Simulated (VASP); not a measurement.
Input of a VASP 6.6.1 run:

Contents of INCAR:

```
PREC = Accurate ; ENCUT = 520
EDIFF = 1E-6 ; ISMEAR = -1
SIGMA = 0.1 ; LREAL = F
LASPH = T ; NELM = 100
ALGO = Fast ; ISIF = 2
LWAVE = F ; LCHARG = F
GGA = PE ; NBANDS = 71
```

The input KPOINTS:

```
regular mesh
0
Gamma
  4 3 1
```

POSCAR

```
CaGe2Au2
1.0
   -4.3530450000      0.0000000000      0.0000000000
   -2.2788010000      5.3350130000      0.0000000000
    0.0000000000      0.0000000000    -17.6878850000
Ca Au Ge
2 4 4
Direct
    0.9890016200      0.9998483603      0.9769066793
    0.1936566873      0.6317360426      0.7309825906
    0.3484133945      0.3561029748      0.9071779922
    0.4556783024      0.0640270230      0.6800469361
    0.8771811726      0.2498282572      0.8011445687
    0.0056852605      0.8901101084      0.5511644835
    0.7122690960      0.6456428504      0.8982981855
    0.8568069164      0.2575318935      0.6527068669
    0.4699875700      0.9838915107      0.8190174800
    0.6453528996      0.6582289490      0.5783184931
```

Potentials or basis: VASP PAW PBE potentials, release 64 (Ca_sv, Au, Ge_d).

Run with:

```sh
$ cat potpaw_PBE.64/Ca_sv/POTCAR potpaw_PBE.64/Au/POTCAR potpaw_PBE.64/Ge_d/POTCAR > POTCAR
$ mpirun -np 1 vasp_std > vasp.out
```

Q: What does it give for the largest force?

A: 2.114 eV/Å.

Q: Predict the band gap on the k mesh.

A: None (metal or under the smearing width).

Forces on the atoms (eV/Å):
```
Ca  -0.303  0.016  0.751
Ca   0.321  0.339 -0.051
Au   0.045  0.819 -0.811
Au  -0.176 -0.864  0.565
Au   0.765  0.367 -0.092
Au  -0.499 -0.434 -0.460
Ge   0.227 -1.708 -1.226
Ge   0.029  0.742  0.761
Ge  -0.818  0.252  0.164
Ge   0.410  0.471  0.399
```

Caveat: the k mesh is coarse (spacing up to 0.39 Å⁻¹), so the values aren't converged. The run has no spin-orbit coupling, so splittings on Au are missing.

Cost: the PBE single point behind this (10 atoms in its input) took 29 min of wall time on one MPI rank of Intel Xeon Platinum 8259CL (Skylake/Cascade Lake). The host was shared, so the time is rough.
